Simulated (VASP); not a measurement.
Given:

```
CELL_PARAMETERS angstrom
     -2.42817     2.42817     4.86288
      2.42817    -2.42817     4.86288
      2.42817     2.42817    -4.86288
ATOMIC_POSITIONS crystal
  Na 0.75000 0.25000 0.50000
  Na 0.25000 0.75000 0.50000
  Na 0.50000 0.50000 0.00000
  Tl 0.00000 0.00000 0.00000
```

The numbers are results of PBEsol GGA, VASP's PBE PAW potentials (set 64) (plane waves; VASP 6.6.1), not measurements. Numerical set-up: 400 eV cut-off, 10×10×10 Γ-centred mesh, tetrahedra with Blöchl corrections, potentials Na_pv Tl_d.

The cores are frozen, which limits the accuracy of field gradients.

### Question
Give the principal components of the electric field gradient (V/Å²) and the asymmetry η at each nucleus.

### Answer

```tsv
atom	Vxx	Vyy	Vzz	η
Na1	1.3	1.3	-2.6	0.01
Na2	1.3	1.3	-2.6	0.01
Na3	-3.1	-3.0	6.1	0.00
Tl4	58.7	58.7	-117.4	0.00
```

The structure comes from a computed database's Na3Tl entry (I4/mmm); how it stands against other phases isn't given here. It was relaxed first. Every site lies on a fourfold axis (rotation or rotoinversion), so symmetry makes η exactly zero and Vxx equal to Vyy; the small departures in the table are numerical noise.
